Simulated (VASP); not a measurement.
VASP runs on HfO2 (space group P4_2/nmc) share one base input (PBE GGA, plane waves, VASP's PBE PAW potentials (set 64)) and change the settings named in each case.

**POSCAR**
```
HfO2
1
    3.5334700000     0.0000000000     0.0000000000
    0.0000000000     3.5334700000     0.0000000000
    0.0000000000     0.0000000000     5.1361740000
Hf O
2 4
Direct
  0.5000000000   0.5000000000   0.5000000000
  0.0000000000   0.0000000000   0.0000000000
  0.0000000000   0.5000000000   0.6972100000
  0.0000000000   0.5000000000   0.1972100000
  0.5000000000   0.0000000000   0.8027900000
  0.5000000000   0.0000000000   0.3027900000
```

File KPOINTS:
```
Automatic mesh
0
Gamma
8 8 5
0 0 0
```

### INCAR
```
SYSTEM = HfO2
PREC = Accurate
ENCUT = 400
EDIFF = 1E-6
NELM = 100
ALGO = Normal
LREAL = .FALSE.
LASPH = .TRUE.
ISMEAR = -1
SIGMA = 0.01
GGA = PE
LMAXMIX = 6
LWAVE = .FALSE.
LCHARG = .FALSE.
ISIF = 2
```

POTCAR, in this order: Hf_pv O (PBE.64 set). Program: vasp_std.

```
change                                                                                                                                                              E(σ→0) (eV/atom)  pressure (GPa)  largest force (eV/Å)  gap on the mesh (eV)
------------------------------------------------------------------------------------------------------------------------------------------------------------------  ----------------  --------------  --------------------  --------------------
base run                                                                                                                                                                    -10.1105            6.34                 0.210                  4.84
GGA = PS                                                                                                                                                                    -10.5765           -2.03                 0.174                  4.72
GGA_COMPAT = .FALSE., LNONCOLLINEAR = .TRUE., LSORBIT = .TRUE., MAGMOM = 0.0 0.0 0.0 0.0 0.0 0.0 0.0 0.0 0.0 0.0 0.0 0.0 0.0 0.0 0.0 0.0 0.0 0.0, program vasp_ncl          -10.3191            6.38                 0.198                  4.81
KPOINTS 1×1×1 Γ-centred mesh                                                                                                                                                 -9.9754           -2.65                 1.127                     -
LDAU = .TRUE., LDAUJ = 0 0, LDAUL = 2 -1, LDAUTYPE = 2, LDAUU = 4.0 0                                                                                                        -9.2877           19.51                 0.840                  5.28
```
 Energies of different potentials or functionals have different zeros. At this cut-off the stress carries a Pulay error, which pulls relaxed volumes low.

The structure comes from a computed database's HfO2 entry; how it stands against other phases isn't given here. The cell was not relaxed at this level, forces remain on its atoms, and it may have been scaled.
